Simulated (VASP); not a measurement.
Level of theory: PBEsol GGA, VASP's PBE PAW potentials (set 64) (plane waves; VASP). For the first row: Settings: 520 eV cut-off, 7×7×7 Γ-centred mesh, Gaussian smearing of 0.050 eV, potentials Pb_d F.

| system | energy (eV/atom) |
|---|---|
| PbF$_{2}$ (fluorite) | -4.9788 |
| Pb atom | -0.6586 |
| F atom | -0.6090 |

Atoms are spin-polarised in a large box without symmetry, with the spin fixed by Hund's rule, and may not be in the lowest state of each functional; no zero-point energy is added.  Spin-orbit coupling is left out, which shifts such energies by up to tenths of an eV for the heavy elements here.

Question: What is the cohesive energy per atom of PbF₂?

Answer: The references average (1×(-0.6586) + 2×(-0.6090))/3 = -0.6255 eV, so the cohesive energy is -0.6255 − (-4.9788) = 4.353 eV/atom.
